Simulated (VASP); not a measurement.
Level of theory: PBE GGA, VASP's PBE PAW potentials (set 64) (plane waves; VASP).

VASP input:

### KPOINTS
```
K-points
0
Gamma
 12 12 12
0 0 0
```

**INCAR**
```
SYSTEM = C
PREC = Accurate; ENCUT = 600; LREAL = F
LASPH = T
EDIFF = 1E-7; NELM = 100; ALGO = Normal
ISMEAR = 0; SIGMA = 0.05
GGA = PE
ISIF = 2
LWAVE = F; LCHARG = F
```

File POSCAR:
```
C
1
    0.0178672164     1.7867216391     1.7867216391
    1.8045888555     0.0000000000     1.8045888555
    1.7867216391     1.7867216391     0.0178672164
C
2
Direct
  0.0000000000   0.0000000000   0.0000000000
  0.2500000000   0.2500000000   0.2500000000
```

POTCAR, in this order: C (PBE.64 set). Program: vasp_std.

What VASP printed:

OUTCAR:
```
 ion  position               nearest neighbor table
   1  0.000  0.000  0.000-   2 1.54   2 1.54   2 1.56   2 1.56
   2  0.250  0.250  0.250-   1 1.54   1 1.54   1 1.56   1 1.56
  LATTYP: Found a body centered orthorhombic cell.
 ALAT       =     2.5015379144
 B/A-ratio  =     1.0202020202
 C/A-ratio  =     1.4284985479
 Subroutine PRICEL returns:
 Original cell was already a primitive cell.
 Subroutine GETGRP returns: Found  8 space group operations
The static configuration has the point symmetry C_2v.
 The point group associated with its full space group is D_2h.
The dynamic configuration has the point symmetry C_2v.
 Subroutine INISYM returns: Found  8 space group operations
 Subroutine IBZKPT returns following result:
 Found    280 irreducible k-points:

 Following reciprocal coordinates:
            Coordinates               Weight
  0.000000  0.000000  0.000000      1.000000
  0.083333  0.000000  0.000000      4.000000
  0.166667  0.000000  0.000000      4.000000
  0.250000  0.000000  0.000000      4.000000
  0.333333  0.000000  0.000000      4.000000
  0.416667  0.000000  0.000000      4.000000
...
```

OSZICAR:
```
       N       E                     dE             d eps       ncg     rms          rms(c)
DAV:   1     0.243653038185E+01    0.24365E+01   -0.55861E+03  4624   0.112E+03
DAV:   2    -0.186701779031E+02   -0.21107E+02   -0.20434E+02  6848   0.121E+02
DAV:   3    -0.188105753272E+02   -0.14040E+00   -0.14040E+00  4952   0.131E+01
DAV:   4    -0.188107818756E+02   -0.20655E-03   -0.20655E-03  6496   0.530E-01
DAV:   5    -0.188107819295E+02   -0.53859E-07   -0.53859E-07  4776   0.624E-03    0.549E+00
DAV:   6    -0.183397415924E+02    0.47104E+00   -0.36126E-01  4656   0.481E+00    0.329E+00
DAV:   7    -0.181812576558E+02    0.15848E+00   -0.39951E-01  5360   0.517E+00    0.748E-01
DAV:   8    -0.181825145227E+02   -0.12569E-02   -0.18873E-03  4704   0.512E-01    0.458E-02
DAV:   9    -0.181825317849E+02   -0.17262E-04   -0.12791E-04  6584   0.101E-01    0.269E-02
DAV:  10    -0.181825450520E+02   -0.13267E-04   -0.13781E-05  4640   0.434E-02    0.580E-03
DAV:  11    -0.181825448665E+02    0.18549E-06   -0.69179E-08  6432   0.297E-03    0.628E-04
DAV:  12    -0.181825448817E+02   -0.15265E-07   -0.14529E-08  2264   0.148E-03
   1 F= -.18182545E+02 E0= -.18182545E+02  d E =-.288875E-22
```

OUTCAR:
```
------------------------ aborting loop because EDIFF is reached ----------------------------------------
  FORCE on cell =-STRESS in cart. coord.  units (eV):
  Direction    XX          YY          ZZ          XY          YZ          ZX
  --------------------------------------------------------------------------------------
  Total       -0.0279453     -0.0447878     -0.0279453      0.0000000      0.0000000     -0.7997307
  in kB       -3.9251980     -6.2909002     -3.9251980      0.0000000      0.0000000   -112.3303510
  external PRESSURE =      -4.7137654 kB  Pullay stress =       0.0000000 kB
  volume of cell :       11.41
      direct lattice vectors                 reciprocal lattice vectors
     0.017867216  1.786721639  1.786721639    -0.282668824  0.279842136  0.282668824
     1.804588856  0.000000000  1.804588856     0.277071422 -0.279842136  0.277071422
     1.786721639  1.786721639  0.017867216     0.282668824  0.279842136 -0.282668824
 POSITION                                       TOTAL-FORCE (eV/Angst)
 -----------------------------------------------------------------------------------
      0.00000      0.00000      0.00000         0.000000      0.057993      0.000000
      0.90229      0.89336      0.90229        -0.000000     -0.057993     -0.000000
 -----------------------------------------------------------------------------------
    total drift:                                0.000000      0.000000      0.000000
  FREE ENERGIE OF THE ION-ELECTRON SYSTEM (eV)
  ---------------------------------------------------
  free  energy   TOTEN  =       -18.1825448817 eV

  energy  without entropy=      -18.1825448817  energy(sigma->0) =      -18.18254488
```
(Selected blocks of OUTCAR.)

The compound is C in the diamond structure. This cell was strained or had an atom moved on purpose.
